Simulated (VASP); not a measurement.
Set up this calculation in VASP 6.6.1, as the native input.

```
Task                   : single point
Functional             : optB88-vdW
Potentials or basis    : VASP PAW PBE potentials, release 64 (Ni, C)
Cutoff                 : 520 eV
k mesh                 : 12 × 12 × 1
Occupations            : fermi-dirac, width 0.05 eV
Spin                   : collinear spin, ferromagnetic start
Starting moments       : [1.0, 1.0, 1.0, 1.0, 1.0, 0.0, 0.0] μB
Further INCAR settings : ALGO = Normal; EDIFF = 1e-06; NBANDS = 42
```

The structure of Ni5C2 lies in POSCAR:

```
Ni5C2
1.0
    2.4920000000      0.0000000000      0.0000000000
   -1.2460000000      2.1581353062      0.0000000000
    0.0000000000      0.0000000000     24.3360000000
Ni C
5 2
Direct
    0.0000000000      0.0000000000      0.2670940171
    0.3333333333      0.6666666667      0.3506738988
    0.6666666667      0.3333333333      0.4342537804
    0.0000000000      0.0000000000      0.5178336621
    0.3333333333      0.6666666667      0.6014135437
    0.3333333333      0.6666666667      0.7329059829
    0.6666666667      0.3333333333      0.7329059829
```

The cell was built by a generator and needn't be a form met in nature.

These files were run (other wordings do the same):

INCAR

```
  AGGAC = 0.0
  ALGO = Normal
  EDIFF = 1E-6
  ENCUT = 520
  GGA = BO
  ISIF = 2
  ISMEAR = -1
  ISPIN = 2
  LASPH = T
  LCHARG = T
  LELF = T
  LMAXMIX = 4
  LORBIT = 11
  LREAL = F
  LUSE_VDW = T
  LVACPOTAV = T
  LVHAR = T
  LWAVE = F
  MAGMOM = 1 1 1 1 1 0 0
  NBANDS = 42
  NELM = 150
  PARAM1 = 0.1833333333
  PARAM2 = 0.22
  PREC = Accurate
  SIGMA = 0.05
```

KPOINTS

```
k-points
0
Gamma
  12 12 1
```

Potentials or basis: VASP PAW PBE potentials, release 64 (Ni, C).

Run with:

```sh
$ cat potpaw_PBE.64/Ni/POTCAR potpaw_PBE.64/C/POTCAR > POTCAR
$ mpirun -np 1 vasp_std > vasp.out
```

It gave:

The largest force is 0.195 eV/Å. The band gap on the k mesh is none (metal or under the smearing width). The net moment is 3.26 μB per cell and the site moments are Ni +0.66, +0.67, +0.65; C -0.00, +0.01 μB. The valence electrons inside the program's atomic spheres are Ni 9.19, 9.32, 9.33, 9.20; C 2.61.

Caveat: the PAW data sets were made with another functional, which shifts forces and pressure a little.

Wall time 16 min on 1 thread of Intel(R) Xeon(R) 6975P-C (Granite Rapids), with other jobs on the host, peak memory 0.8 GiB.
